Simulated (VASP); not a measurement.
These are PBEsol GGA, VASP's PBE PAW potentials (set 64) (plane waves; VASP 6.6.1) values and carry that method's errors.

A VASP calculation is set up with these files.

### POSCAR
```
FeTe2
1
    5.2440500000     0.0000000000     0.0000000000
    0.0000000000     6.2427700000     0.0000000000
    0.0000000000     0.0000000000     3.8744600000
Fe Te
2 4
Direct
  0.0000000000   0.0000000000   0.0000000000
  0.5000000000   0.5000000000   0.5000000000
  0.2243300000   0.3627900000   0.0000000000
  0.7756700000   0.6372100000   0.0000000000
  0.7243300000   0.1372100000   0.5000000000
  0.2756700000   0.8627900000   0.5000000000
```

### INCAR
```
! general
SYSTEM  = FeTe2
PREC    = Accurate
ENCUT   = 300   ! plane-wave cut-off (eV)
LREAL   = F   ! projection in real space or not
LASPH   = T   ! aspherical one-centre terms

! electronic loop
EDIFF   = 1E-6
NELM    = 100   ! most electronic steps
ALGO    = Normal   ! blocked Davidson
LMAXMIX = 4

! smearing
ISMEAR  = -1
SIGMA   = 0.1   ! width (eV)

! functional
GGA     = PS   ! PBEsol

! ions
ISIF    = 2

! output
LWAVE   = F
LCHARG  = F
```

### KPOINTS
```
Automatic mesh
0
G
  3 3 4
```

POTCAR, in this order: Fe Te (PBE.64 set). Program: vasp_std.

What VASP printed:

**OSZICAR**
```
       N       E                     dE             d eps       ncg     rms          rms(c)
DAV:   1     0.216654202482E+03    0.21665E+03   -0.11508E+04   576   0.979E+02
DAV:   2    -0.130724871121E+02   -0.22973E+03   -0.22539E+03   584   0.285E+02
DAV:   3    -0.347860607555E+02   -0.21714E+02   -0.21270E+02   832   0.880E+01
DAV:   4    -0.355375652637E+02   -0.75150E+00   -0.74874E+00   728   0.183E+01
DAV:   5    -0.355706697632E+02   -0.33104E-01   -0.33091E-01   832   0.338E+00    0.181E+01
DAV:   6    -0.432437722474E+02   -0.76731E+01   -0.79587E+01   880   0.101E+02    0.305E+01
DAV:   7    -0.334316448802E+02    0.98121E+01   -0.46580E+01   848   0.991E+01    0.882E+00
DAV:   8    -0.336287654920E+02   -0.19712E+00   -0.38749E+00   656   0.915E+00    0.496E+00
DAV:   9    -0.334893706776E+02    0.13939E+00   -0.49865E-01   800   0.833E+00    0.280E+00
DAV:  10    -0.334834538955E+02    0.59168E-02   -0.39886E-02   864   0.131E+00    0.586E-01
DAV:  11    -0.334823959240E+02    0.10580E-02   -0.45404E-03   880   0.654E-01    0.319E-01
DAV:  12    -0.334823900621E+02    0.58618E-05   -0.22999E-04   688   0.101E-01    0.108E-01
DAV:  13    -0.334823815726E+02    0.84895E-05   -0.54336E-05   880   0.733E-02    0.345E-02
DAV:  14    -0.334823824262E+02   -0.85361E-06   -0.28390E-06   536   0.127E-02
   1 F= -.33482382E+02 E0= -.33459130E+02  d E =-.465055E-01
```

File OUTCAR:
```
------------------------ aborting loop because EDIFF is reached ----------------------------------------
  FORCE on cell =-STRESS in cart. coord.  units (eV):
  Direction    XX          YY          ZZ          XY          YZ          ZX
  --------------------------------------------------------------------------------------
  Total       -2.6330995     -3.0506056     -3.1534402      0.0000000      0.0000000      0.0000000
  in kB      -33.2600200    -38.5337531    -39.8327086      0.0000000      0.0000000      0.0000000
  external PRESSURE =     -37.2088272 kB  Pullay stress =       0.0000000 kB
  volume of cell :      126.84
      direct lattice vectors                 reciprocal lattice vectors
     5.244050000  0.000000000  0.000000000     0.190692308  0.000000000  0.000000000
     0.000000000  6.242770000  0.000000000     0.000000000  0.160185302  0.000000000
     0.000000000  0.000000000  3.874460000     0.000000000  0.000000000  0.258100484
 POSITION                                       TOTAL-FORCE (eV/Angst)
 -----------------------------------------------------------------------------------
      0.00000      0.00000      0.00000         0.000000      0.000000      0.000000
      2.62202      3.12139      1.93723         0.000000      0.000000      0.000000
      1.17640      2.26481      0.00000         0.214325     -0.124651      0.000000
      4.06765      3.97796      0.00000        -0.214325      0.124651      0.000000
      3.79842      0.85657      1.93723         0.214325      0.124651      0.000000
      1.44563      5.38620      1.93723        -0.214325     -0.124651      0.000000
 -----------------------------------------------------------------------------------
    total drift:                               -0.000000      0.000000      0.000000
  FREE ENERGIE OF THE ION-ELECTRON SYSTEM (eV)
  ---------------------------------------------------
  free  energy   TOTEN  =       -33.4823824262 eV

  energy  without entropy=      -33.4358769408  energy(sigma->0) =      -33.45912968
```
(Selected blocks of OUTCAR.)

At this cut-off the stress carries a Pulay error, which pulls relaxed volumes low.

The structure comes from a computed database's FeTe2 entry (Pnnm); how it stands against other phases isn't given here. The cell was not relaxed at this level. The k-mesh is coarse (spacing up to 0.41 per Å, 2π included), so the numbers may not be converged in it. The run is not spin-polarised, so no magnetic state was tried.
